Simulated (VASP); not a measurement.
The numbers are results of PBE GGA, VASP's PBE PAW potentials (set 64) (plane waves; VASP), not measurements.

A VASP calculation is set up with these files.

INCAR:
```
SYSTEM = InAgO2
PREC = Accurate
ENCUT = 500
EDIFF = 1E-6
NELM = 100
ALGO = Normal
LREAL = .FALSE.
LASPH = .TRUE.
ISMEAR = 0
SIGMA = 0.05
GGA = PE
LMAXMIX = 4
LWAVE = .TRUE.
LCHARG = .FALSE.
```

File POSCAR:
```
InAgO2
1
    1.6689612720     0.9635756755     6.3605397365
   -1.6689612720     0.9635756755     6.3605397365
    0.0000000000    -1.9271503295     6.3605397356
In Ag O
1 1 2
Direct
  0.5000000000   0.5000000000   0.5000000000
  0.0000000000   0.0000000000   0.0000000000
  0.8900743559   0.8900743559   0.8900743559
  0.1099256441   0.1099256441   0.1099256441
```

**KPOINTS**
```
Automatic mesh
0
Gamma
6 6 6
0 0 0
```

POTCAR, in this order: In_d Ag O (PBE.64 set). Program: vasp_std.

Output of the run:

### OUTCAR
```
 ion  position               nearest neighbor table
   1  0.500  0.500  0.500-   4 2.21   4 2.21   3 2.21   3 2.21   4 2.21   3 2.21   2 3.72   2 3.72
                             2 3.72   2 3.72   2 3.72   2 3.72
   2  0.000  0.000  0.000-   3 2.10   4 2.10   1 3.72   1 3.72   1 3.72   1 3.72   1 3.72   1 3.72
  LATTYP: Found a trigonal (rhomboedric) cell.
 ALAT       =     6.6460797128
 COS(alpha) =     0.8738778128
 Subroutine PRICEL returns:
 Original cell was already a primitive cell.
 Subroutine GETGRP returns: Found 12 space group operations
The static configuration has the point symmetry D_3d.
The dynamic configuration has the point symmetry D_3d.
 Subroutine INISYM returns: Found 12 space group operations
 Subroutine IBZKPT returns following result:
 Found     32 irreducible k-points:

 Following reciprocal coordinates:
            Coordinates               Weight
  0.000000  0.000000  0.000000      1.000000
  0.166667  0.000000 -0.000000      6.000000
  0.333333  0.000000  0.000000      6.000000
  0.500000  0.000000  0.000000      3.000000
  0.166667  0.166667 -0.000000      6.000000
  0.333333  0.166667  0.000000     12.000000
  0.500000  0.166667 -0.000000     12.000000
 -0.333333  0.166667  0.000000     12.000000
 -0.166667  0.166667  0.000000      6.000000
  0.333333  0.333333 -0.000000      6.000000
  0.500000  0.333333 -0.000000     12.000000
 -0.333333  0.333333  0.000000      6.000000
  0.500000  0.500000 -0.000000      3.000000
  0.166667  0.166667  0.166667      2.000000
  0.333333  0.166667  0.166667      6.000000
  0.500000  0.166667  0.166667      6.000000
 -0.333333  0.166667  0.166667      6.000000
 -0.166667  0.166667  0.166667      6.000000
  0.333333  0.333333  0.166667      6.000000
  0.500000  0.333333  0.166667     12.000000
 -0.333333  0.333333  0.166667     12.000000
 -0.166667  0.333333  0.166667     12.000000
...
```

File OSZICAR:
```
       N       E                     dE             d eps       ncg     rms          rms(c)
DAV:   1     0.355691264720E+03    0.35569E+03   -0.17914E+04  1422   0.195E+03
DAV:   2     0.164252484563E+02   -0.33927E+03   -0.32498E+03  1552   0.487E+02
DAV:   3    -0.219369927416E+02   -0.38362E+02   -0.37781E+02  1776   0.160E+02
DAV:   4    -0.230797174688E+02   -0.11427E+01   -0.11406E+01  1596   0.289E+01
DAV:   5    -0.231190934298E+02   -0.39376E-01   -0.39365E-01  1964   0.532E+00    0.143E+01
DAV:   6    -0.195022384646E+02    0.36169E+01   -0.17645E+01  2120   0.506E+01    0.943E+00
DAV:   7    -0.194359306226E+02    0.66308E-01   -0.13229E+00  1452   0.123E+01    0.441E+00
DAV:   8    -0.194207184819E+02    0.15212E-01   -0.29373E-01  1928   0.457E+00    0.192E+00
DAV:   9    -0.194114641271E+02    0.92544E-02   -0.63024E-02  2198   0.311E+00    0.299E-01
DAV:  10    -0.194110455654E+02    0.41856E-03   -0.74629E-03  1736   0.971E-01    0.133E-01
DAV:  11    -0.194111929191E+02   -0.14735E-03   -0.15285E-03  1840   0.311E-01    0.433E-02
DAV:  12    -0.194112602347E+02   -0.67316E-04   -0.80422E-05  1588   0.105E-01    0.335E-02
DAV:  13    -0.194112558102E+02    0.44245E-05   -0.23088E-05  1994   0.517E-02    0.133E-02
DAV:  14    -0.194112568360E+02   -0.10259E-05   -0.38166E-06  1480   0.193E-02    0.224E-03
DAV:  15    -0.194112569179E+02   -0.81875E-07   -0.29886E-07   806   0.752E-03
   1 F= -.19411257E+02 E0= -.19411256E+02  d E =-.272461E-05
```

OUTCAR:
```
------------------------ aborting loop because EDIFF is reached ----------------------------------------
  FORCE on cell =-STRESS in cart. coord.  units (eV):
  Direction    XX          YY          ZZ          XY          YZ          ZX
  --------------------------------------------------------------------------------------
  Total        0.0407848      0.0407848      0.0410441      0.0000000      0.0000000      0.0000000
  in kB        1.0647105      1.0647107      1.0714799      0.0000000      0.0000001      0.0000000
  external PRESSURE =       1.0669670 kB  Pullay stress =       0.0000000 kB
  volume of cell :       61.37
      direct lattice vectors                 reciprocal lattice vectors
     1.668961272  0.963575676  6.360539736     0.299587539  0.172966929  0.052406445
    -1.668961272  0.963575676  6.360539736    -0.299587539  0.172966929  0.052406445
     0.000000000 -1.927150330  6.360539736     0.000000000 -0.345933858  0.052406473
 POSITION                                       TOTAL-FORCE (eV/Angst)
 -----------------------------------------------------------------------------------
      0.00000      0.00000      9.54081         0.000000     -0.000000      0.000000
      0.00000      0.00000      0.00000         0.000000     -0.000000      0.000000
      0.00000      0.00000     16.98406         0.000000      0.000000      0.002280
      0.00000      0.00000      2.09756         0.000000     -0.000000     -0.002280
 -----------------------------------------------------------------------------------
    total drift:                               -0.000000      0.000000     -0.000000
  FREE ENERGIE OF THE ION-ELECTRON SYSTEM (eV)
  ---------------------------------------------------
  free  energy   TOTEN  =       -19.4112569179 eV

  energy  without entropy=      -19.4112541933  energy(sigma->0) =      -19.41125556
```
(Selected blocks of OUTCAR.)

The structure comes from a computed database's InAgO2 entry (R-3m); how it stands against other phases isn't given here. It was relaxed first.
